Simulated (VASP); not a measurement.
A convergence study with VASP on Rb (space group Im-3m): a few settings are varied, all else stays as given below, so the limit is that of these other settings.

```xyz
1
Lattice="-2.8335 2.8335 2.8335 2.8335 -2.8335 2.8335 2.8335 2.8335 -2.8335" Properties=species:S:1:pos:R:3 pbc="T T T"
Rb     0.0000     0.0000     0.0000
```

Calculation: LDA (Ceperley-Alder, Perdew-Zunger), VASP's LDA PAW potentials (set 64) (plane waves; VASP). The last row used: 300 eV cut-off, 19×19×19 Γ-centred mesh, tetrahedra with Blöchl corrections, potentials Rb_sv.

```csv
setting,E (eV/atom),pressure (GPa),irreducible k-points
4×4×4 mesh,-1.0670,-0.45,8
5×5×5 mesh,-1.0465,-0.47,10
7×7×7 mesh,-1.0406,-0.47,20
8×8×8 mesh,(withheld),-0.47,29
10×10×10 mesh,(withheld),-0.46,47
12×12×12 mesh,-1.0397,-0.46,72
15×15×15 mesh,-1.0397,-0.46,120
19×19×19 mesh,-1.0399,-0.46,220
```

Some entries are withheld; supply them.

- 10×10×10 mesh, E (eV/atom): -1.0396
- 8×8×8 mesh, E (eV/atom): -1.0405

Left out are rungs that failed or repeat a setting and relaxations that didn't move; long series are thinned to 24 rows.

The structure is a typed Rb crystal (space group no. 229). The cell was not relaxed at this level.
